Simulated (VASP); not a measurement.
VASP runs on BaS (rock salt) share one base input (PBE GGA, plane waves, VASP's PBE PAW potentials (set 64)) and change the settings named in each case.

File POSCAR:
```
BaS
1
    0.0000000000     3.2589000000     3.2589000000
    3.2589000000     0.0000000000     3.2589000000
    3.2589000000     3.2589000000     0.0000000000
Ba S
1 1
Direct
  0.0000000000   0.0000000000   0.0000000000
  0.5000000000   0.5000000000   0.5000000000
```

KPOINTS:
```
Automatic mesh
0
Gamma
6 6 6
0 0 0
```

### INCAR
```
PREC  =  Accurate
LREAL  =  F
ALGO  =  Normal   ! blocked Davidson
LASPH  =  T
ISIF  =  2
SIGMA  =  0.05
LMAXMIX  =  4   ! l cut-off of mixed one-centre charges
SYSTEM  =  BaS
LWAVE  =  F
ENCUT  =  400   ! plane-wave cut-off (eV)
NELM  =  100   ! most electronic steps
ISMEAR  =  0   ! Gaussian
LCHARG  =  F
GGA  =  PE
EDIFF  =  1E-6   ! SCF stop (eV)
```

POTCAR, in this order: Ba_sv S (PBE.64 set). Program: vasp_std.

```tsv
change	E(σ→0) (eV/atom)	pressure (GPa)	irreducible k-points
base run	-5.0934	-1.10	16
KPOINTS 2×2×2 Monkhorst-Pack mesh	-5.1438	-1.71	2
KPOINTS 5×5×5 Monkhorst-Pack mesh	…	-1.10	10
KPOINTS 7×7×7 Monkhorst-Pack mesh	-5.0934	-1.10	20
KPOINTS 8×8×8 Monkhorst-Pack mesh	-5.0935	-1.11	60
```

Question: What belongs in the gaps?

Answer: 
- KPOINTS 5×5×5 Monkhorst-Pack mesh, E(σ→0) (eV/atom): -5.0931

Unless said otherwise, spin-orbit coupling is left out, though it shifts the bands of the heavy elements here.

Left out are runs that ran out of time, are held back, or changed the cell or the kind of run, fixed moments of cells without a moment, rows past the twelfth, gaps on odd meshes, pressures of charged cells and columns that move by less than the noise.

The compound is BaS in the rock salt structure. The cell was not relaxed at this level.
